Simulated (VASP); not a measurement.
All values below come from PBE GGA, VASP's PBE PAW potentials (set 64) (plane waves; VASP).

VASP input:

### KPOINTS
```
Automatic mesh
0
G
 6 6 2
0 0 0
```

INCAR:
```
ENCUT=300   # plane-wave cut-off (eV)
GGA=PE   # PBE
LORBIT=11
ISMEAR=-1
LASPH=T   # aspherical one-centre terms
LWAVE=F
ISIF=2
ALGO=Normal   # blocked Davidson
SYSTEM=Nd
EDIFF=1E-6   # SCF stop (eV)
PREC=Accurate
LREAL=F   # projection in real space or not
SIGMA=0.3
LMAXMIX=6   # l cut-off of mixed one-centre charges
ISPIN=2   # spin-polarised
LCHARG=F
NELM=100
```

File POSCAR:
```
Nd
1
    3.7742540000     0.0000000000     0.0000000000
   -1.8871270000     3.2686000000     0.0000000000
    0.0000000000     0.0000000000    12.1050770000
Nd
4
Direct
  0.0000000000   0.0000000000   0.0000000000
  0.0000000000   0.0000000000   0.5000000000
  0.3333330000   0.6666670000   0.2500000000
  0.6666670000   0.3333330000   0.7500000000
```

POTCAR, in this order: Nd (PBE.64 set). Program: vasp_std. The INCAR's line for the spin-polarised start is left out here.

Output of the run:

File OSZICAR:
```
...
DAV:  12    -0.366746362176E+02   -0.79122E+00   -0.31065E+00  4345   0.773E+00    0.720E+01
DAV:  13    -0.411780458239E+02   -0.45034E+01   -0.34145E+00  3928   0.982E+00    0.879E+01
DAV:  14    -0.270282011251E+02    0.14150E+02   -0.34056E+01  3354   0.333E+01    0.229E+01
DAV:  15    -0.264973493630E+02    0.53085E+00   -0.90854E+00  4344   0.175E+01    0.145E+01
DAV:  16    -0.266426116907E+02   -0.14526E+00   -0.21084E+00  4229   0.658E+00    0.910E+00
DAV:  17    -0.267305246170E+02   -0.87913E-01   -0.89012E-01  4368   0.304E+00    0.767E+00
DAV:  18    -0.268016797804E+02   -0.71155E-01   -0.45839E-01  4337   0.268E+00    0.902E+00
DAV:  19    -0.268367664028E+02   -0.35087E-01   -0.30629E-01  4344   0.148E+00    0.896E+00
DAV:  20    -0.268637712044E+02   -0.27005E-01   -0.27062E-01  4257   0.157E+00    0.859E+00
DAV:  21    -0.268439007256E+02    0.19870E-01   -0.19442E-01  4160   0.124E+00    0.834E+00
DAV:  22    -0.269737527354E+02   -0.12985E+00   -0.40423E-01  4032   0.258E+00    0.891E+00
DAV:  23    -0.271626930633E+02   -0.18894E+00   -0.19985E+00  3864   0.667E+00    0.749E+00
DAV:  24    -0.272746748262E+02   -0.11198E+00   -0.10752E+00  4312   0.457E+00    0.703E+00
DAV:  25    -0.273860979322E+02   -0.11142E+00   -0.72003E-01  4313   0.256E+00    0.947E+00
DAV:  26    -0.273203717492E+02    0.65726E-01   -0.43966E-01  4112   0.318E+00    0.703E+00
DAV:  27    -0.273402635437E+02   -0.19892E-01   -0.38977E-01  4200   0.204E+00    0.518E+00
DAV:  28    -0.273602020855E+02   -0.19939E-01   -0.24566E-01  4304   0.119E+00    0.486E+00
DAV:  29    -0.273574462260E+02    0.27559E-02   -0.16423E-01  4168   0.672E-01    0.491E+00
DAV:  30    -0.274508874395E+02   -0.93441E-01   -0.33929E-01  3928   0.259E+00    0.593E+00
DAV:  31    -0.275698466299E+02   -0.11896E+00   -0.42639E-01  3969   0.316E+00    0.465E+00
DAV:  32    -0.276310033286E+02   -0.61157E-01   -0.35203E-01  4208   0.207E+00    0.499E+00
DAV:  33    -0.276457092676E+02   -0.14706E-01   -0.25782E-01  3969   0.147E+00    0.465E+00
DAV:  34    -0.276589224275E+02   -0.13213E-01   -0.19361E-01  4216   0.105E+00    0.479E+00
DAV:  35    -0.276721046630E+02   -0.13182E-01   -0.13642E-01  4232   0.894E-01    0.496E+00
DAV:  36    -0.276828169537E+02   -0.10712E-01   -0.11007E-01  4232   0.590E-01    0.539E+00
DAV:  37    -0.276920316696E+02   -0.92147E-02   -0.88543E-02  4296   0.466E-01    0.553E+00
DAV:  38    -0.276987606040E+02   -0.67289E-02   -0.74154E-02  4296   0.340E-01    0.568E+00
DAV:  39    -0.277051273917E+02   -0.63668E-02   -0.61168E-02  3752   0.254E-01    0.562E+00
DAV:  40    -0.277093301629E+02   -0.42028E-02   -0.48273E-02  3944   0.317E-01    0.590E+00
DAV:  41    -0.277131738371E+02   -0.38437E-02   -0.36492E-02  4256   0.260E-01    0.617E+00
DAV:  42    -0.277157345779E+02   -0.25607E-02   -0.30098E-02  3856   0.196E-01    0.594E+00
DAV:  43    -0.277177501919E+02   -0.20156E-02   -0.19135E-02  3025   0.129E-01    0.602E+00
DAV:  44    -0.277188856233E+02   -0.11354E-02   -0.12469E-02  2888   0.930E-02    0.599E+00
DAV:  45    -0.277192804535E+02   -0.39483E-03   -0.93795E-03  4129   0.192E-01    0.583E+00
DAV:  46    -0.277200116529E+02   -0.73120E-03   -0.69266E-03  3280   0.843E-02    0.584E+00
DAV:  47    -0.277204698989E+02   -0.45825E-03   -0.55410E-03  2905   0.690E-02    0.582E+00
DAV:  48    -0.277209582518E+02   -0.48835E-03   -0.48127E-03  3072   0.790E-02    0.584E+00
DAV:  49    -0.277215878436E+02   -0.62959E-03   -0.42548E-03  4240   0.117E-01    0.583E+00
DAV:  50    -0.277216268407E+02   -0.38997E-04   -0.56361E-03  4192   0.210E-01    0.581E+00
DAV:  51    -0.277216470984E+02   -0.20258E-04   -0.53868E-03  3793   0.288E-01    0.626E+00
DAV:  52    -0.277222328918E+02   -0.58579E-03   -0.40467E-03  4328   0.168E-01    0.634E+00
DAV:  53    -0.277224987845E+02   -0.26589E-03   -0.31276E-03  3552   0.753E-02    0.624E+00
DAV:  54    -0.277225542552E+02   -0.55471E-04   -0.25200E-03  3600   0.746E-02    0.608E+00
DAV:  55    -0.277227167052E+02   -0.16245E-03   -0.21853E-03  2832   0.573E-02    0.601E+00
DAV:  56    -0.277132776602E+02    0.94390E-02   -0.82428E-02  4024   0.204E+00    0.276E+00
DAV:  57    -0.277232355317E+02   -0.99579E-02   -0.18599E-02  4225   0.805E-01    0.276E+00
DAV:  58    -0.277231556998E+02    0.79832E-04   -0.65277E-03  4352   0.396E-01    0.267E+00
DAV:  59    -0.277231206662E+02    0.35034E-04   -0.47292E-03  4360   0.353E-01    0.287E+00
DAV:  60    -0.277230765413E+02    0.44125E-04   -0.24499E-03  4368   0.198E-01    0.284E+00
DAV:  61    -0.277187923154E+02    0.42842E-02   -0.11006E-02  4152   0.694E-01    0.254E+00
DAV:  62    -0.277223498972E+02   -0.35576E-02   -0.65956E-03  4328   0.678E-01    0.169E+00
DAV:  63    -0.277220108881E+02    0.33901E-03   -0.31680E-03  4176   0.280E-01    0.145E+00
DAV:  64    -0.277219290393E+02    0.81849E-04   -0.16814E-03  4328   0.139E-01    0.136E+00
DAV:  65    -0.277219884156E+02   -0.59376E-04   -0.13393E-03  3576   0.835E-02    0.129E+00
DAV:  66    -0.277219449883E+02    0.43427E-04   -0.10592E-03  3792   0.723E-02    0.129E+00
DAV:  67    -0.277220774810E+02   -0.13249E-03   -0.92610E-04  3088   0.524E-02    0.121E+00
DAV:  68    -0.277222737039E+02   -0.19622E-03   -0.82816E-04  3664   0.570E-02    0.111E+00
DAV:  69    -0.277223903245E+02   -0.11662E-03   -0.75185E-04  3136   0.460E-02    0.104E+00
DAV:  70    -0.277226383990E+02   -0.24807E-03   -0.72302E-04  3896   0.566E-02    0.957E-01
DAV:  71    -0.277225511030E+02    0.87296E-04   -0.63304E-04  2960   0.478E-02    0.983E-01
DAV:  72    -0.277227117665E+02   -0.16066E-03   -0.63805E-04  3048   0.456E-02    0.931E-01
DAV:  73    -0.277228630144E+02   -0.15125E-03   -0.64208E-04  3360   0.574E-02    0.899E-01
DAV:  74    -0.277230342864E+02   -0.17127E-03   -0.63953E-04  3440   0.638E-02    0.833E-01
DAV:  75    -0.277232989302E+02   -0.26464E-03   -0.72509E-04  3896   0.830E-02    0.706E-01
DAV:  76    -0.277234653273E+02   -0.16640E-03   -0.70626E-04  3792   0.844E-02    0.613E-01
DAV:  77    -0.277238672115E+02   -0.40188E-03   -0.13714E-03  4152   0.162E-01    0.375E-01
DAV:  78    -0.277240759218E+02   -0.20871E-03   -0.10103E-03  4152   0.112E-01    0.272E-01
DAV:  79    -0.277241883430E+02   -0.11242E-03   -0.80064E-04  3008   0.642E-02    0.229E-01
DAV:  80    -0.277242574886E+02   -0.69146E-04   -0.68403E-04  2880   0.544E-02    0.225E-01
DAV:  81    -0.277237470156E+02    0.51047E-03   -0.70150E-04  4216   0.164E-01    0.535E-01
DAV:  82    -0.277239341459E+02   -0.18713E-03   -0.41140E-04  3016   0.589E-02    0.503E-01
DAV:  83    -0.277241690914E+02   -0.23495E-03   -0.38003E-04  3200   0.525E-02    0.447E-01
DAV:  84    -0.277246056971E+02   -0.43661E-03   -0.88031E-04  4184   0.136E-01    0.257E-01
DAV:  85    -0.277246499834E+02   -0.44286E-04   -0.51041E-04  3929   0.771E-02    0.148E-01
DAV:  86    -0.277244155034E+02    0.23448E-03   -0.45410E-04  3744   0.920E-02    0.242E-01
DAV:  87    -0.277244883545E+02   -0.72851E-04   -0.33110E-04  2794   0.313E-02    0.237E-01
DAV:  88    -0.277245224676E+02   -0.34113E-04   -0.49324E-04  2392   0.263E-02    0.238E-01
DAV:  89    -0.277245722338E+02   -0.49766E-04   -0.43181E-04  2313   0.178E-02    0.240E-01
DAV:  90    -0.277246346482E+02   -0.62414E-04   -0.34174E-04  2024   0.176E-02    0.230E-01
DAV:  91    -0.277251654998E+02   -0.53085E-03   -0.15053E-03  4144   0.217E-01    0.178E-01
DAV:  92    -0.277252381071E+02   -0.72607E-04   -0.59317E-04  3633   0.101E-01    0.149E-01
DAV:  93    -0.277252714952E+02   -0.33388E-04   -0.36836E-04  3056   0.617E-02    0.122E-01
DAV:  94    -0.277252717907E+02   -0.29548E-06   -0.26528E-04  2881   0.361E-02    0.121E-01
DAV:  95    -0.277252164022E+02    0.55389E-04   -0.19881E-04  2544   0.326E-02    0.133E-01
DAV:  96    -0.277254272553E+02   -0.21085E-03   -0.46730E-04  3720   0.108E-01    0.731E-02
DAV:  97    -0.277254446891E+02   -0.17434E-04   -0.23659E-04  2968   0.496E-02    0.716E-02
DAV:  98    -0.277255237801E+02   -0.79091E-04   -0.26555E-04  3000   0.498E-02    0.652E-02
DAV:  99    -0.277255273233E+02   -0.35433E-05   -0.19386E-04  2808   0.375E-02    0.670E-02
DAV: 100    -0.277255509230E+02   -0.23600E-04   -0.17936E-04  2616   0.260E-02
   1 F= -.27725551E+02 E0= -.25923678E+02  d E =-.360375E+01  mag=    14.7728
```

**OUTCAR**
```
------------------------ aborting loop EDIFF was not reached (unconverged)  ----------------------------
  FORCE on cell =-STRESS in cart. coord.  units (eV):
  Direction    XX          YY          ZZ          XY          YZ          ZX
  --------------------------------------------------------------------------------------
  Total       -2.7384695     -2.7384697     -2.5254533      0.0000000     -0.0000000      0.0000000
  in kB      -29.3804218    -29.3804246    -27.0950190      0.0000000     -0.0000000      0.0000000
  external PRESSURE =     -28.6186218 kB  Pullay stress =       0.0000000 kB
  volume of cell :      149.33
      direct lattice vectors                 reciprocal lattice vectors
     3.774254000  0.000000000  0.000000000     0.264953021  0.152970691  0.000000000
    -1.887127000  3.268600000  0.000000000     0.000000000  0.305941382  0.000000000
     0.000000000  0.000000000 12.105077000     0.000000000  0.000000000  0.082609966
 POSITION                                       TOTAL-FORCE (eV/Angst)
 -----------------------------------------------------------------------------------
      0.00000      0.00000      0.00000         0.000000      0.000000      0.000000
      0.00000      0.00000      6.05254         0.000000      0.000000      0.000000
     -0.00000      2.17907      3.02627         0.000000     -0.000000      0.000000
      1.88713      1.08953      9.07881        -0.000000      0.000000      0.000000
 -----------------------------------------------------------------------------------
    total drift:                                0.000000     -0.000000      0.000000
  FREE ENERGIE OF THE ION-ELECTRON SYSTEM (eV)
  ---------------------------------------------------
  free  energy   TOTEN  =       -27.7255509230 eV

  energy  without entropy=      -24.1218051482  energy(sigma->0) =      -25.92367804

 total charge

# of ion       s       p       d       f       tot
--------------------------------------------------
    1        2.008   5.358   0.513   3.267  11.146
    2        2.008   5.358   0.513   3.267  11.146
    3        2.009   5.361   0.509   3.272  11.150
    4        2.009   5.361   0.509   3.272  11.150
--------------------------------------------------
tot          8.033  21.437   2.045  13.078  44.592

 magnetization (x)

# of ion       s       p       d       f       tot
--------------------------------------------------
    1       -0.010  -0.086   0.106   3.194   3.204
    2       -0.010  -0.086   0.106   3.194   3.204
    3       -0.011  -0.085   0.098   3.202   3.205
    4       -0.011  -0.085   0.098   3.202   3.205
--------------------------------------------------
tot         -0.041  -0.341   0.408  12.792  12.818
```
(Selected blocks of OUTCAR.)

### stdout
```
...
 -----------------------------------------------------------------------------
|                                                                             |
|           W    W    AA    RRRRR   N    N  II  N    N   GGGG   !!!           |
|           W    W   A  A   R    R  NN   N  II  NN   N  G    G  !!!           |
|           W    W  A    A  R    R  N N  N  II  N N  N  G       !!!           |
|           W WW W  AAAAAA  RRRRR   N  N N  II  N  N N  G  GGG   !            |
|           WW  WW  A    A  R   R   N   NN  II  N   NN  G    G                |
|           W    W  A    A  R    R  N    N  II  N    N   GGGG   !!!           |
|                                                                             |
|     The electronic self-consistency was not achieved in the given           |
|     number of steps (NELM). The forces and other quantities evaluated       |
|     might not be reliable so examine the results carefully. If you find     |
|     spurious results, we suggest increasing NELM, if you were close to      |
|     convergence or switching to a different ALGO or adjusting the           |
|     density mixing parameters otherwise.                                    |
|                                                                             |
 -----------------------------------------------------------------------------

 -----------------------------------------------------------------------------
|                                                                             |
|           W    W    AA    RRRRR   N    N  II  N    N   GGGG   !!!           |
|           W    W   A  A   R    R  NN   N  II  NN   N  G    G  !!!           |
|           W    W  A    A  R    R  N N  N  II  N N  N  G       !!!           |
|           W WW W  AAAAAA  RRRRR   N  N N  II  N  N N  G  GGG   !            |
|           WW  WW  A    A  R   R   N   NN  II  N   NN  G    G                |
|           W    W  A    A  R    R  N    N  II  N    N   GGGG   !!!           |
|                                                                             |
|     Your highest band is occupied at some k-points! Unless you are          |
|     performing a calculation for an insulator or semiconductor, without     |
|     unoccupied bands, you have included TOO FEW BANDS!! Please increase     |
|     the parameter NBANDS in file INCAR to ensure that the highest band      |
|     is unoccupied at all k-points. It is always recommended to include      |
|     a few unoccupied bands to accelerate the convergence of                 |
|     molecular-dynamics runs (even for insulators or semiconductors),        |
|     since the presence of unoccupied bands improves wavefunction            |
|     prediction and helps to suppress 'band-crossings'.                      |
|                                                                             |
 -----------------------------------------------------------------------------

   1 F= -.27725551E+02 E0= -.25923678E+02  d E =-.360375E+01  mag=    14.7728
```

Convergence was not reached.

At this cut-off the stress carries a Pulay error, which pulls relaxed volumes low.  The run starts ferromagnetic, with 3 μB on each atom, whereas real Nd orders antiferromagnetically at low temperature. The 4f electrons are in the valence, and plain PBE without a U describes such localised shells poorly.

The structure comes from a computed database's Nd entry; how it stands against other phases isn't given here. The cell was not relaxed at this level. The k-mesh is coarse (spacing up to 0.32 per Å, 2π included), so the numbers may not be converged in it. The run is one of a series of settings (SIGMA = 0.3, KPOINTS 6×6×2 Γ-centred mesh against the base run), some of them coarse on purpose. The Fermi–Dirac smearing of 0.3 eV is very broad for 4f bands at the Fermi level: its entropy term is -3.6 eV per cell, so neither the free energy nor the value extrapolated to zero smearing is a reliable ground-state energy. VASP warned that the highest band is occupied, so more bands are needed.
